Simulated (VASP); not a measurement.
LuHg, 2 atoms in the cell. The structure is cubic, space group Pm-3m (No. 221). The conventional cell has a = 3.607 Å, b = 3.607 Å, c = 3.607 Å, α = 90.00°, β = 90.00°, γ = 90.00°. Lu (site symmetry m-3m) is surrounded by 8 Hg at 3.12 Å. Around Hg (site symmetry m-3m) lie 8 Lu at 3.12 Å. The cell comes from a database or a generator and needn't be the stable form of this composition.

```yaml
Program: VASP 6.6.1
Task: single point
Functional: PBE
Potentials_or_basis: VASP PAW PBE potentials, release 64 (Lu, Hg)
Cutoff: 520 eV
k_mesh: 8 × 8 × 8
Occupations: gaussian, width 0.05 eV
Spin: no spin polarisation
Dipole_correction: no
Further_INCAR_settings: ALGO = Normal; EDIFF = 1e-07; NBANDS = 26
```

Potentials or basis: VASP PAW PBE potentials, release 64 (Lu, Hg).

Command:

```console
$ cat potpaw_PBE.64/Lu/POTCAR potpaw_PBE.64/Hg/POTCAR > POTCAR
$ mpirun -np 1 vasp_std > vasp.out
```

Hardware: 1 thread of Intel(R) Xeon(R) Platinum 8488C (Sapphire Rapids) (shared host).

Task: Estimate the wall time of this run.

Result: It took 29 s on 1 thread of Intel(R) Xeon(R) Platinum 8488C (Sapphire Rapids), on a shared host, peak memory 0.2 GiB. Counts: scf iterations 13, k points 35.
